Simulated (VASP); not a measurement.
Band gaps of RbH (space group Fm-3m) from VASP (PAW), without and with spin-orbit coupling. Semilocal levels are at their own relaxed cell, hybrids and mBJ at PBE's; 0.00 means no gap at that level.

The cell of the PBEsol run:

```
CELL_PARAMETERS angstrom
      0.00000     2.95637     2.95637
      2.95637     0.00000     2.95637
      2.95637     2.95637     0.00000
ATOMIC_POSITIONS crystal
  Rb 0.50000 0.50000 0.50000
  H  0.00000 0.00000 0.00000
```

```csv
level,gap without SOC (eV),gap with SOC (eV),shift (eV)
PBEsol,2.68,(withheld),(withheld)
```

Some entries are withheld; supply them.

- PBEsol, gap with SOC (eV): 2.68
- PBEsol, shift (eV): 0.00 (no change at this rounding)

Only levels that ran to the end are used. Left out are those held back, those with too coarse a band path, GW runs whose mesh misses a band edge, hybrids' fits of cells that aren't cubic and levels without matching references; a question may draw on a part of the rest.

The structure comes from a computed database's RbH entry (Fm-3m); how it stands against other phases isn't given here. It was relaxed first. Symmetry was kept, so distortions that lower it aren't found.
